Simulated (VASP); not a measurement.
# TiFe2O4 (Fd-3m) in VASP: single point with r2SCAN

Aim: the single point of TiFe2O4 with r2SCAN.

Everything below comes from runs of VASP 6.6.1. Logs are shortened: lines on timing, memory, paths and dates and some standing lists are left out, and cuts for length are marked.

**1. The cell of the first run**

The structure is cubic, space group Fd-3m (No. 227). Conventional cell: a = 8.210 Å, b = 8.210 Å, c = 8.210 Å, α = 90.00°, β = 90.00°, γ = 90.00°. Ti (site symmetry -43m) has 4 O at 2.01 Å within 2.7 Å. Within 2.6 Å of Fe (site symmetry -3m) lie 6 O at 1.93 Å. O (site symmetry 3m) has 3 Fe at 1.93 Å and 1 Ti at 2.01 Å and 3 O at 2.52 Å within 2.6 Å.

**2. Single point, r2SCAN**

File POSCAR:

```
TiFe2O4
1.0
    0.0000000000      4.1048435000      4.1048435000
    4.1048435000      0.0000000000      4.1048435000
    4.1048435000      4.1048435000      0.0000000000
Ti Fe O
2 4 8
Direct
    0.1250000000      0.1250000000      0.1250000000
    0.8750000000      0.8750000000      0.8750000000
    0.5000000000      0.5000000000      0.5000000000
    0.0000000000      0.5000000000      0.5000000000
    0.5000000000      0.5000000000      0.0000000000
    0.5000000000      0.0000000000      0.5000000000
    0.2665000000      0.2665000000      0.2665000000
    0.2995000000      0.7335000000      0.7335000000
    0.2665000000      0.2665000000      0.7005000000
    0.7335000000      0.2995000000      0.7335000000
    0.7005000000      0.2665000000      0.2665000000
    0.7335000000      0.7335000000      0.7335000000
    0.2665000000      0.7005000000      0.2665000000
    0.7335000000      0.7335000000      0.2995000000
```

File INCAR.step1:

```
  PREC = Accurate
  ENCUT = 660
  ISMEAR = -1
  SIGMA = 0.1
  LREAL = False
  LASPH = True
  NELM = 120
  NBANDS = 65
  GGA = PE
  ALGO = Normal
  EDIFF = 1E-5
  LWAVE = True
  LCHARG = False
  GGA_COMPAT = False
```

File INCAR.step2:

```
  PREC = Accurate
  ENCUT = 660
  EDIFF = 1E-6
  ISMEAR = -1
  SIGMA = 0.1
  LREAL = False
  LASPH = True
  NELM = 120
  ALGO = Normal
  ISIF = 2
  LWAVE = False
  LCHARG = False
  METAGGA = R2SCAN
  LMIXTAU = True
  NBANDS = 65
  ISTART = 1
  GGA_COMPAT = False
```

File KPOINTS:

```
Automatic mesh
0
Gamma
  7 7 7
```

Potentials or basis: VASP PAW PBE potentials, release 64 (Ti_sv, Fe, O).

Run with:

```bash
cat potpaw_PBE.64/Ti_sv/POTCAR potpaw_PBE.64/Fe/POTCAR potpaw_PBE.64/O/POTCAR > POTCAR
cp INCAR.step1 INCAR
mpirun -np 1 vasp_std > vasp.out
cp INCAR.step2 INCAR
mpirun -np 1 vasp_std > vasp.out
```

OUTCAR:

```text
PREC = Accurate
   ENCUT = 660
   EDIFF = 1E-6
   ISMEAR = -1
   LREAL = False
   LASPH = True
   NELM = 120
   ISIF = 2
   METAGGA = R2SCAN
   ISTART = 1

 ion  position               nearest neighbor table
   1  0.125  0.125  0.125-   7 2.01   9 2.01  11 2.01  13 2.01
   2  0.875  0.875  0.875-   8 2.01  10 2.01  12 2.01  14 2.01
   3  0.500  0.500  0.500-   8 1.93   9 1.93  10 1.93  11 1.93  13 1.93  14 1.93   4 2.90   5 2.90
                             6 2.90   5 2.90   6 2.90   4 2.90
   4  0.000  0.500  0.500-   7 1.93   9 1.93  10 1.93  12 1.93  13 1.93  14 1.93   3 2.90   5 2.90
                             6 2.90   3 2.90   5 2.90   6 2.90
   5  0.500  0.500  0.000-   7 1.93   8 1.93  10 1.93  11 1.93  12 1.93  13 1.93   3 2.90   3 2.90
                             4 2.90   6 2.90   6 2.90   4 2.90
   6  0.500  0.000  0.500-   7 1.93   8 1.93   9 1.93  11 1.93  12 1.93  14 1.93   3 2.90   5 2.90
                             3 2.90   4 2.90   5 2.90   4 2.90
   7  0.267  0.267  0.267-   4 1.93   5 1.93   6 1.93   1 2.01
   8  0.300  0.733  0.733-   3 1.93   5 1.93   6 1.93   2 2.01
   9  0.267  0.267  0.700-   3 1.93   4 1.93   6 1.93   1 2.01
  10  0.733  0.300  0.733-   3 1.93   4 1.93   5 1.93   2 2.01
  11  0.700  0.267  0.267-   3 1.93   5 1.93   6 1.93   1 2.01
  12  0.733  0.733  0.733-   4 1.93   5 1.93   6 1.93   2 2.01
  13  0.267  0.700  0.267-   3 1.93   4 1.93   5 1.93   1 2.01
  14  0.733  0.733  0.300-   3 1.93   4 1.93   6 1.93   2 2.01

  LATTYP: Found a face centered cubic cell.
 ALAT       =     8.2096870000

  Lattice vectors:

 A1 = (   0.0000000000,   4.1048435000,   4.1048435000)
 A2 = (   4.1048435000,   0.0000000000,   4.1048435000)
 A3 = (   4.1048435000,   4.1048435000,   0.0000000000)

Analysis of symmetry for initial positions (statically):
=====================================================================
 Subroutine PRICEL returns:
 Original cell was already a primitive cell.

 Routine SETGRP: Setting up the symmetry group for a
 face centered cubic supercell.

 Subroutine GETGRP returns: Found 48 space group operations
 (whereof 12 operations were pure point group operations)
 out of a pool of 48 trial point group operations.

The static configuration has the point symmetry D_3d.
 The point group associated with its full space group is O_h .

Analysis of symmetry for dynamics (positions and initial velocities):
=====================================================================
 Subroutine PRICEL returns:
 Original cell was already a primitive cell.

 Routine SETGRP: Setting up the symmetry group for a
 face centered cubic supercell.

 Subroutine GETGRP returns: Found 48 space group operations
 (whereof 12 operations were pure point group operations)
 out of a pool of 48 trial point group operations.

The dynamic configuration has the point symmetry D_3d.
 The point group associated with its full space group is O_h .

 Subroutine INISYM returns: Found 48 space group operations
 (whereof 12 operations are pure point group operations),
 and found     1 'primitive' translations

----------------------------------------------------------------------------------------

                                     Primitive cell

  volume of cell :     138.3311

  direct lattice vectors                    reciprocal lattice vectors
     0.000000000  4.104843500  4.104843500    -0.121807323  0.121807323  0.121807323
     4.104843500  0.000000000  4.104843500     0.121807323 -0.121807323  0.121807323
     4.104843500  4.104843500  0.000000000     0.121807323  0.121807323 -0.121807323

  length of vectors
     5.805125349  5.805125349  5.805125349     0.210976473  0.210976473  0.210976473

  position of ions in fractional coordinates (direct lattice)
     0.125000000  0.125000000  0.125000000
     0.875000000  0.875000000  0.875000000
     0.500000000  0.500000000  0.500000000
     0.000000000  0.500000000  0.500000000
     0.500000000  0.500000000  0.000000000
     0.500000000  0.000000000  0.500000000
     0.266500000  0.266500000  0.266500000
     0.299500000  0.733500000  0.733500000
     0.266500000  0.266500000  0.700500000
     0.733500000  0.299500000  0.733500000
     0.700500000  0.266500000  0.266500000
     0.733500000  0.733500000  0.733500000
     0.266500000  0.700500000  0.266500000
     0.733500000  0.733500000  0.299500000

  ion indices of the primitive-cell ions
   primitive index   ion index
                 1           1
                 2           2
                 3           3
                 4           4
                 5           5
                 6           6
                 7           7
                 8           8
                 9           9
                10          10
                11          11
                12          12
                13          13
                14          14

----------------------------------------------------------------------------------------

 KPOINTS: Automatic mesh

Automatic generation of k-mesh.
 Grid dimensions read from file:
 generate k-points for:    7    7    7

 Generating k-lattice:

  Cartesian coordinates                     Fractional coordinates (reciprocal lattice)
    -0.017401046  0.017401046  0.017401046     0.142857143  0.000000000  0.000000000
     0.017401046 -0.017401046  0.017401046     0.000000000  0.142857143  0.000000000
     0.017401046  0.017401046 -0.017401046     0.000000000  0.000000000  0.142857143

  Length of vectors
     0.030139496  0.030139496  0.030139496

  Shift w.r.t. Gamma in fractional coordinates (k-lattice)
     0.000000000  0.000000000  0.000000000

 Subroutine IBZKPT returns following result:
 ===========================================

 Found     20 irreducible k-points:

 Following reciprocal coordinates:
            Coordinates               Weight
  0.000000  0.000000  0.000000      1.000000
  0.142857  0.000000  0.000000      8.000000
  0.285714  0.000000  0.000000      8.000000
  0.428571  0.000000  0.000000      8.000000
  0.142857  0.142857  0.000000      6.000000
  0.285714  0.142857  0.000000     24.000000
[... 12 lines left out ...]
 -0.428571  0.428571  0.142857     24.000000
 -0.285714  0.428571  0.142857     24.000000
   k-points           NKPTS =     20   k-points in BZ     NKDIM =     20   number of bands    NBANDS=     65
   number of dos      NEDOS =    301   number of ions     NIONS =     14
   total plane-waves  NPLWV = 125000
   dimension x,y,z NGX =    50 NGY =   50 NGZ =   50
   dimension x,y,z NGXF=   100 NGYF=  100 NGZF=  100
   ions per type =               2   4   8
   NGX,Y,Z   is equivalent  to a cutoff of  14.32, 14.32, 14.32 a.u.
   NGXF,Y,Z  is equivalent  to a cutoff of  28.64, 28.64, 28.64 a.u.
 SYSTEM =  unknown system
   PREC   = accura    normal or accurate (medium, high low for compatibility)
   ISTART =      1    job   : 0-new  1-cont  2-samecut
   ICHARG =      0    charge: 1-file 2-atom 10-const
   ISPIN  =      1    spin polarized calculation?
   LNONCOLLINEAR =      F non collinear calculations
   LSORBIT =      F    spin-orbit coupling
   LASPH  =      T    aspherical Exc in radial PAW
   ENCUT  =  660.0 eV  48.51 Ry    6.96 a.u.  12.16 12.16 12.16*2*pi/ulx,y,z
   NELM   =    120;   NELMIN=  2; NELMDL=  0     # of ELM steps
   EDIFF  = 0.1E-05   stopping-criterion for ELM
   LREAL  =      F    real-space projection
   EDIFFG = 0.1E-04   stopping-criterion for IOM
   NSW    =      0    number of steps for IOM
   IBRION =     -1    ionic relax: 0-MD 1-quasi-New 2-CG
   NFREE  =      0    steps in history (QN), initial steepest desc. (CG)
   ISIF   =      2    stress and relaxation
   ISYM   =      2    0-nonsym 1-usesym 2-fastsym
   POTIM  = 0.5000    time-step for ionic-motion
   TEBEG  =    0.0;   TEEND  =   0.0 temperature during run
   PSTRESS=    0.0 pullay stress
   NELECT =     104.0000    total number of electrons
   NUPDOWN=      -1.0000    fix difference up-down
   EMIN   =  10.00;   EMAX   =-10.00  energy-range for DOS
   EFERMI =   0.00;   METHOD = LEGACY
   ISMEAR =    -1;   SIGMA  =   0.10  broadening in eV -4-tet -1-fermi 0-gaus
   EFERMI_NEDOS =   21; number of points for ismear=-14 and -15
   IALGO  =     38    algorithm
   IMIX   =      4    mixing-type and parameters
     AMIX     =   0.40;   BMIX     =  1.00
     AMIX_MAG =   1.60;   BMIX_MAG =  1.00
  volume/ion in A,a.u.               =       9.88        66.68
  Fermi-wavevector in a.u.,A,eV,Ry     =   1.488605  2.813055 30.149742  2.215943
  Thomas-Fermi vector in A             =   2.601618
   LORBIT       =      0    0 simple, 1 ext, 2 COOP (PROOUT), +10 PAW based schemes
   METAGGA = R2SCAN    functional components
   LHFCALC =     F    Hartree Fock is set to
   AEXX    =    0.0000 exact exchange contribution
   IVDW    =     0    specifies the selected vdW correction
   LEPSILON=     F    determine dielectric tensor
   LRPA    =     F    only Hartree local field effects (RPA)
 non-spin polarized calculation
  energy-cutoff  :      660.00
  volume of cell :      138.33
 maximum number of plane-waves:      5350
 NGX is ok and might be reduce to    50
   NGX = 25   NGY = 25   NGZ = 25

 number of electron     104.0000018 magnetization

 Free energy of the ion-electron system (eV)
  ---------------------------------------------------
  ext. energy  EPLUGINS =         0.00000000
  ---------------------------------------------------
  free energy    TOTEN  =      -155.41643688 eV

  energy without entropy =     -155.25843916  energy(sigma->0) =     -155.33743802

 E-fermi :   6.9476     XC(G=0): -12.5970

 val. band max:        6.7544233418   @ k =   0.4286   0.0000   0.0000
 cond. band min:       7.2207257078   @ k =   0.0000   0.0000   0.0000
 fundamental gap:      0.4663023661
 Fermi energy:         6.9476302321

 k-point     1 :       0.0000    0.0000    0.0000
  band No.  band energies     occupation
      1     -54.2840      2.00000
      2     -54.2788      2.00000
      3     -29.5232      2.00000
      4     -29.5232      2.00000
      5     -29.5232      2.00000
      6     -29.5035      2.00000
[... 56 lines left out ...]
     63       9.4385      0.00000
     64       9.6431      0.00000

 k-point     2 :       0.1429    0.0000    0.0000
  band No.  band energies     occupation
      1     -54.2838      2.00000
      2     -54.2790      2.00000
      3     -29.5238      2.00000
      4     -29.5238      2.00000
      5     -29.5233      2.00000
      6     -29.5036      2.00000
[... 56 lines left out ...]
     63       9.6359      0.00000
     64       9.6369      0.00000

 k-point     3 :       0.2857    0.0000    0.0000
  band No.  band energies     occupation
      1     -54.2833      2.00000
      2     -54.2795      2.00000
      3     -29.5249      2.00000
      4     -29.5249      2.00000
      5     -29.5239      2.00000
      6     -29.5034      2.00000
[... 1128 lines left out ...]
     63       9.2760      0.00000
     64       9.4857      0.00000

 k-point    20 :      -0.2857    0.4286    0.1429
  band No.  band energies     occupation
      1     -54.2818      2.00000
      2     -54.2811      2.00000
      3     -29.5296      2.00000
      4     -29.5284      2.00000
      5     -29.5159      2.00000
      6     -29.5112      2.00000
[... 56 lines left out ...]
     63       9.4255      0.00000
     64       9.4881      0.00000
 [bands above 64 left out]

------------------------ aborting loop because EDIFF is reached ----------------------------------------

  FORCE on cell =-STRESS in cart. coord.  units (eV):
  Direction    XX          YY          ZZ          XY          YZ          ZX
  --------------------------------------------------------------------------------------
  -------------------------------------------------------------------------------------
  Total       -1.2897427     -1.2897427     -1.2897427     -0.0000000      0.0000000     -0.0000000
  in kB      -14.9380486    -14.9380486    -14.9380486     -0.0000000      0.0000000     -0.0000000
  external PRESSURE =     -14.9380486 kB  Pullay stress =       0.0000000 kB

 VOLUME and BASIS-vectors are now :
 -----------------------------------------------------------------------------
  energy-cutoff  :      660.00
  volume of cell :      138.33
      direct lattice vectors                 reciprocal lattice vectors
     0.000000000  4.104843500  4.104843500    -0.121807323  0.121807323  0.121807323
     4.104843500  0.000000000  4.104843500     0.121807323 -0.121807323  0.121807323
     4.104843500  4.104843500  0.000000000     0.121807323  0.121807323 -0.121807323

 POSITION                                       TOTAL-FORCE (eV/Angst)
 -----------------------------------------------------------------------------------
      1.02621      1.02621      1.02621        -0.000000     -0.000000      0.000000
      7.18348      7.18348      7.18348        -0.000000     -0.000000      0.000000
      4.10484      4.10484      4.10484        -0.000000     -0.000000      0.000000
      4.10484      2.05242      2.05242        -0.000000     -0.000000      0.000000
      2.05242      2.05242      4.10484        -0.000000     -0.000000      0.000000
      2.05242      4.10484      2.05242        -0.000000     -0.000000      0.000000
      2.18788      2.18788      2.18788        -1.746083     -1.746083     -1.746083
      6.02181      4.24030      4.24030         1.746083     -1.746083     -1.746083
      3.96938      3.96938      2.18788         1.746083      1.746083     -1.746083
      4.24030      6.02181      4.24030        -1.746083      1.746083     -1.746083
      2.18788      3.96938      3.96938        -1.746083      1.746083      1.746083
      6.02181      6.02181      6.02181         1.746083      1.746083      1.746083
      3.96938      2.18788      3.96938         1.746083     -1.746083      1.746083
      4.24030      4.24030      6.02181        -1.746083     -1.746083      1.746083
 -----------------------------------------------------------------------------------
    total drift:                                0.000000      0.000000      0.000000

  FREE ENERGIE OF THE ION-ELECTRON SYSTEM (eV)
  ---------------------------------------------------
  free  energy   TOTEN  =      -155.4164368790 eV

  energy  without entropy=     -155.2584391625  energy(sigma->0) =     -155.33743802
```

Run time: 72 min. Hardware: 1 thread of Intel Xeon 8259CL, shared host; peak memory 0.51 GiB.

What came out:

| Quantity | Value |
| --- | --- |
| Free energy | -155.4164 eV |
| Pressure | -1.5 GPa |
| Largest force | 3.024 eV/Å |
| Band gap on the k mesh | 0.47 eV (least direct gap 0.51 eV) |

Forces in eV/Å, atoms in the order of the input:
```
Ti   0.000  0.000  0.000
Ti   0.000  0.000  0.000
Fe   0.000  0.000  0.000
Fe   0.000  0.000  0.000
Fe   0.000  0.000  0.000
Fe   0.000  0.000  0.000
O   -1.746 -1.746 -1.746
O    1.746 -1.746 -1.746
O    1.746  1.746 -1.746
O   -1.746  1.746 -1.746
O   -1.746  1.746  1.746
O    1.746  1.746  1.746
O    1.746 -1.746  1.746
O   -1.746 -1.746  1.746
```

Levels at points of the mesh, in eV from the valence-band top:
| k point | band 49 | band 50 | band 51 | band 52 | band 53 | band 54 | band 55 | band 56 |
| --- | --- | --- | --- | --- | --- | --- | --- | --- |
| (0.00, 0.00, 0.00) | -0.29 | -0.17 | -0.17 | -0.17 | 0.47 | 0.47 | 0.67 | 0.67 |

Caveat: the PAW data sets were made with another functional, which shifts forces and pressure a little; an odd mesh through Γ misses points on the zone boundary, where band edges can lie; the run has no spin polarisation.
